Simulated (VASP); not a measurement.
OSZICAR of a VASP run on Ho (hcp):

**OSZICAR**
```
       N       E                     dE             d eps       ncg     rms          rms(c)
DAV:   1     0.595225697692E+02    0.59523E+02   -0.75490E+03  1983   0.108E+03
DAV:   2    -0.628079944532E+01   -0.65803E+02   -0.64042E+02  2458   0.457E+02
DAV:   3    -0.975318193559E+01   -0.34724E+01   -0.31940E+01  2819   0.745E+01
DAV:   4    -0.988733323558E+01   -0.13415E+00   -0.13297E+00  2811   0.961E+00
DAV:   5    -0.988981980966E+01   -0.24866E-02   -0.24825E-02  2774   0.158E+00    0.250E+01
DAV:   6    -0.988290943088E+01    0.69104E-02   -0.27365E-02  2770   0.222E+00    0.149E+01
DAV:   7    -0.988875430547E+01   -0.58449E-02   -0.48488E-02  2611   0.303E+00    0.330E-01
DAV:   8    -0.988836438776E+01    0.38992E-03   -0.29637E-03  2372   0.606E-01    0.636E-02
DAV:   9    -0.988837461047E+01   -0.10223E-04   -0.22782E-04  2816   0.188E-01    0.321E-02
DAV:  10    -0.988836969225E+01    0.49182E-05   -0.20273E-05  2782   0.477E-02    0.324E-02
DAV:  11    -0.988836981953E+01   -0.12728E-06   -0.78666E-07  1533   0.108E-02
   1 F= -.98883698E+01 E0= -.98896479E+01  d E =-.988837E+01
```

Question: Which electronic solver shows in the log?

Answer: It is blocked Davidson (ALGO = Normal, or the opening steps of other solvers). The INCAR had ALGO = Normal.

Question: Can the final energy be trusted as converged?

Answer: The run converged. It stopped with EDIFF = 1E-6, NELM = 100, NSW = 60 and EDIFFG = -0.01 after 1 ionic step (PBEsol GGA, plane waves, VASP's PBE PAW potentials (set 64)). The 4f electrons are frozen in the core of the lanthanide potential, so the 4f levels and their magnetism are missing.

The compound is Ho in the hcp structure. It was relaxed first. The start is the result of an earlier pass.
